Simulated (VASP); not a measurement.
# BaThO3 (P1) in VASP: a series of runs, part 2 of 2

VASP 6.6.1. The steps go on from the part before.

### 3 Single point, PBEsol

INCAR

```
PREC = Accurate ; ENCUT = 520
EDIFF = 1E-6 ; ISMEAR = 0
SIGMA = 0.05 ; LREAL = F
LASPH = T ; NELM = 100
ALGO = Fast ; ISIF = 2
LWAVE = F ; LCHARG = F
GGA = PS ; NBANDS = 51
```

KPOINTS

```
Automatic mesh
0
Gamma
  2 3 3
```

POSCAR

```
BaThO3
1.0
    9.0861569868      0.0000000000      0.0000000000
    0.0000000000      4.5430784934      0.0000000000
    0.0000000000      0.0000000000      4.5430784934
Ba Th O
2 2 6
Direct
   -0.0229535986      0.0194804030      0.0443214882
    0.4765766216     -0.0273719682     -0.0648018740
    0.2594223282      0.5118623866      0.4972687580
    0.7567315874      0.5220226777      0.5231124673
    0.0186204135      0.5165182603      0.4322414862
    0.2936765240      0.4649213090      0.0172319277
    0.2649490872      0.0139130328      0.5699514115
    0.5118304699      0.5667577621      0.5394450049
    0.8117537492      0.4913740767      0.0000948696
    0.7796412730      0.0055702317      0.5763981414
```

Potentials or basis: VASP PAW PBE potentials, release 64 (Ba_sv, Th, O).

Started as:

```sh
> cat potpaw_PBE.64/Ba_sv/POTCAR potpaw_PBE.64/Th/POTCAR potpaw_PBE.64/O/POTCAR > POTCAR
> mpirun -np 1 vasp_std > vasp.out
```

OUTCAR:

```text
PREC = Accurate
   ENCUT = 520
   EDIFF = 1E-6
   ISMEAR = 0
   LREAL = F
   LASPH = T
   NELM = 100
   ISIF = 2
   GGA = PS

 ion  position               nearest neighbor table
   1  0.977  0.019  0.044-   9 2.63  10 2.78   9 2.84   5 2.89   5 2.91  10 3.01   4 3.72   4 3.74
                             4 3.84   4 3.85   3 3.98   3 4.02   3 4.21   3 4.25   2 4.57   2 4.58
   2  0.477  0.973  0.935-   7 2.55   8 2.60   6 2.81   6 2.87  10 3.20   8 3.26   8 3.32   3 3.50
                             3 3.72   4 3.77   3 3.85   4 4.03   3 4.05   4 4.22   1 4.57   1 4.58
   3  0.259  0.512  0.497-   5 2.21   6 2.21   7 2.29   7 2.31   8 2.31   6 2.39   2 3.50   2 3.72
                             2 3.85   1 3.98   1 4.02   2 4.05   1 4.21   1 4.25
   4  0.757  0.522  0.523-  10 2.22   9 2.23   8 2.24  10 2.37   5 2.42   9 2.43   1 3.72   1 3.74
                             2 3.77   1 3.84   1 3.85   2 4.03   2 4.22
   5  0.019  0.517  0.432-   3 2.21   4 2.42   1 2.89   1 2.91
   6  0.294  0.465  0.017-   3 2.21   3 2.39   2 2.81   2 2.87
   7  0.265  0.014  0.570-   3 2.29   3 2.31   2 2.55
   8  0.512  0.567  0.539-   4 2.24   3 2.31   2 2.60   2 3.26   2 3.32
   9  0.812  0.491  0.000-   4 2.23   4 2.43   1 2.63   1 2.84
  10  0.780  0.006  0.576-   4 2.22   4 2.37   1 2.78   1 3.01   2 3.20

  LATTYP: Found a simple tetragonal cell.
 ALAT       =     4.5430784934
 C/A-ratio  =     2.0000000000

  Lattice vectors:

 A1 = (   0.0000000000,   4.5430784934,   0.0000000000)
 A2 = (   0.0000000000,   0.0000000000,   4.5430784934)
 A3 = (   9.0861569868,   0.0000000000,   0.0000000000)

Analysis of symmetry for initial positions (statically):
=====================================================================
 Subroutine PRICEL returns:
 Original cell was already a primitive cell.

 Routine SETGRP: Setting up the symmetry group for a
 simple tetragonal supercell.

 Subroutine GETGRP returns: Found  1 space group operations
 (whereof  1 operations were pure point group operations)
 out of a pool of 16 trial point group operations.

The static configuration has the point symmetry C_1 .

Analysis of symmetry for dynamics (positions and initial velocities):
=====================================================================
 Subroutine PRICEL returns:
 Original cell was already a primitive cell.

 Routine SETGRP: Setting up the symmetry group for a
 simple tetragonal supercell.

 Subroutine GETGRP returns: Found  1 space group operations
 (whereof  1 operations were pure point group operations)
 out of a pool of 16 trial point group operations.

The dynamic configuration has the point symmetry C_1 .

 Subroutine INISYM returns: Found  1 space group operations
 (whereof  1 operations are pure point group operations),
 and found     1 'primitive' translations

----------------------------------------------------------------------------------------

                                     Primitive cell

  volume of cell :     187.5343

  direct lattice vectors                    reciprocal lattice vectors
     9.086156987  0.000000000  0.000000000     0.110057531  0.000000000  0.000000000
     0.000000000  4.543078493  0.000000000     0.000000000  0.220115061  0.000000000
     0.000000000  0.000000000  4.543078493     0.000000000  0.000000000  0.220115061

[... 61 lines left out ...]
  0.500000  0.000000  0.333333      2.000000
  0.000000  0.333333  0.333333      2.000000
  0.000000 -0.333333  0.333333      2.000000
  0.500000  0.333333  0.333333      2.000000
  0.500000 -0.333333  0.333333      2.000000
   k-points           NKPTS =     10   k-points in BZ     NKDIM =     10   number of bands    NBANDS=     51
   number of dos      NEDOS =    301   number of ions     NIONS =     10
   total plane-waves  NPLWV =  90720
   dimension x,y,z NGX =    70 NGY =   36 NGZ =   36
   dimension x,y,z NGXF=   140 NGYF=   72 NGZF=   72
   ions per type =               2   2   6
   NGX,Y,Z   is equivalent  to a cutoff of  12.81, 13.17, 13.17 a.u.
   NGXF,Y,Z  is equivalent  to a cutoff of  25.62, 26.35, 26.35 a.u.
 SYSTEM =  unknown system
   PREC   = accura    normal or accurate (medium, high low for compatibility)
   ISTART =      0    job   : 0-new  1-cont  2-samecut
   ICHARG =      2    charge: 1-file 2-atom 10-const
   ISPIN  =      1    spin polarized calculation?
   LNONCOLLINEAR =      F non collinear calculations
   LSORBIT =      F    spin-orbit coupling
   LASPH  =      T    aspherical Exc in radial PAW
   ENCUT  =  520.0 eV  38.22 Ry    6.18 a.u.  16.89  8.45  8.45*2*pi/ulx,y,z
   NELM   =    100;   NELMIN=  2; NELMDL= -5     # of ELM steps
   EDIFF  = 0.1E-05   stopping-criterion for ELM
   LREAL  =      F    real-space projection
[... 7 lines left out ...]
   TEBEG  =    0.0;   TEEND  =   0.0 temperature during run
   PSTRESS=    0.0 pullay stress
   NELECT =      80.0000    total number of electrons
   NUPDOWN=      -1.0000    fix difference up-down
   EMIN   =  10.00;   EMAX   =-10.00  energy-range for DOS
   EFERMI =   0.00;   METHOD = LEGACY
   ISMEAR =     0;   SIGMA  =   0.05  broadening in eV -4-tet -1-fermi 0-gaus
   EFERMI_NEDOS =   21; number of points for ismear=-14 and -15
   IALGO  =     68    algorithm
   IMIX   =      4    mixing-type and parameters
     AMIX     =   0.40;   BMIX     =  1.00
     AMIX_MAG =   1.60;   BMIX_MAG =  1.00
  volume/ion in A,a.u.               =      18.75       126.55
  Fermi-wavevector in a.u.,A,eV,Ry     =   1.232380  2.328860 20.663985  1.518760
  Thomas-Fermi vector in A             =   2.367152
   LORBIT       =      0    0 simple, 1 ext, 2 COOP (PROOUT), +10 PAW based schemes
   GGA     = PS    functional components
   LHFCALC =     F    Hartree Fock is set to
   AEXX    =    0.0000 exact exchange contribution
   IVDW    =     0    specifies the selected vdW correction
   LEPSILON=     F    determine dielectric tensor
   LRPA    =     F    only Hartree local field effects (RPA)
 non-spin polarized calculation
 RMM-DIIS sequential band-by-band and
 Gauss-broadening in eV      SIGMA  =   0.05
  energy-cutoff  :      520.00
  volume of cell :      187.53
 maximum number of plane-waves:      5082
 NGX is ok and might be reduce to    70
   NGX = 33   NGY = 17   NGZ = 17

 number of electron      80.0000002 magnetization

 Free energy of the ion-electron system (eV)
  ---------------------------------------------------
  ext. energy  EPLUGINS =         0.00000000
  ---------------------------------------------------
  free energy    TOTEN  =       -84.36769391 eV

  energy without entropy =      -84.36769391  energy(sigma->0) =      -84.36769391

 E-fermi :   3.2296     XC(G=0): -10.1003

 val. band max:        2.9964821296   @ k =   0.0000   0.0000   0.0000
 cond. band min:       5.7885587364   @ k =   0.0000   0.0000   0.0000
 fundamental gap:      2.7920766068
 Fermi energy:         3.2295917170

 k-point     1 :       0.0000    0.0000    0.0000
  band No.  band energies     occupation
      1     -33.7290      2.00000
      2     -33.2546      2.00000
      3     -23.4778      2.00000
      4     -23.1825      2.00000
      5     -15.2931      2.00000
      6     -13.9163      2.00000
[... 529 lines left out ...]
     50       8.6819      0.00000
     51       8.8705      0.00000

------------------------ aborting loop because EDIFF is reached ----------------------------------------

  FORCE on cell =-STRESS in cart. coord.  units (eV):
  Direction    XX          YY          ZZ          XY          YZ          ZX
  --------------------------------------------------------------------------------------
  -------------------------------------------------------------------------------------
  Total        3.1237987      1.2714331      1.5355906      0.4535489      1.7258691      1.8896297
  in kB       26.6878078     10.8623396     13.1191380      3.8748415     14.7447603     16.1438297
  external PRESSURE =      16.8897618 kB  Pullay stress =       0.0000000 kB

 VOLUME and BASIS-vectors are now :
 -----------------------------------------------------------------------------
  energy-cutoff  :      520.00
  volume of cell :      187.53
      direct lattice vectors                 reciprocal lattice vectors
     9.086156987  0.000000000  0.000000000     0.110057531  0.000000000  0.000000000
     0.000000000  4.543078493  0.000000000     0.000000000  0.220115061  0.000000000
     0.000000000  0.000000000  4.543078493     0.000000000  0.000000000  0.220115061

 POSITION                                       TOTAL-FORCE (eV/Angst)
 -----------------------------------------------------------------------------------
      8.87760      0.08850      0.20136         0.554069     -0.025579     -0.130404
      4.33025      4.41873      4.24868         0.089522      0.526566      0.743703
      2.35715      2.32543      2.25913        -0.798888     -0.421569      0.530937
      6.87578      2.37159      2.37654         1.485646     -0.952943     -0.805523
      0.16919      2.34658      1.96371        -0.864348      0.073376      0.442644
      2.66839      2.11217      0.07829         0.341619      0.285046     -0.690150
      2.40737      0.06321      2.58933         0.052383     -0.301945     -0.285381
      4.65057      2.57482      2.45074         0.234884     -0.135901     -0.150387
      7.37572      2.23235      0.00043        -0.947855      0.332927      0.618570
      7.08394      0.02531      2.61862        -0.147030      0.620022     -0.274010
 -----------------------------------------------------------------------------------
    total drift:                                0.002998      0.000457      0.001867

  FREE ENERGIE OF THE ION-ELECTRON SYSTEM (eV)
  ---------------------------------------------------
  free  energy   TOTEN  =       -84.3676939119 eV

  energy  without entropy=      -84.3676939119  energy(sigma->0) =      -84.36769391
```

Wall time 5.4 min (1 thread of AMD EPYC 7R13 (Zen 3), shared host); peak memory 0.32 GiB.

Results:

```yaml
Free_energy: -84.3677 eV
Pressure: 1.7 GPa
Largest_force: 1.940 eV/Å
Band_gap_on_the_k_mesh: 2.79 eV, direct
```

Forces on the atoms (eV/Å):
```
Ba   0.554 -0.026 -0.130
Ba   0.090  0.527  0.744
Th  -0.799 -0.422  0.531
Th   1.486 -0.953 -0.806
O   -0.864  0.073  0.443
O    0.342  0.285 -0.690
O    0.052 -0.302 -0.285
O    0.235 -0.136 -0.150
O   -0.948  0.333  0.619
O   -0.147  0.620 -0.274
```

Caveat: the k mesh is coarse (spacing up to 0.46 Å⁻¹), so the values aren't converged; the PAW data sets were made with another functional, which shifts forces and pressure a little; spin-orbit coupling is left out, which moves the levels of the heavy elements.
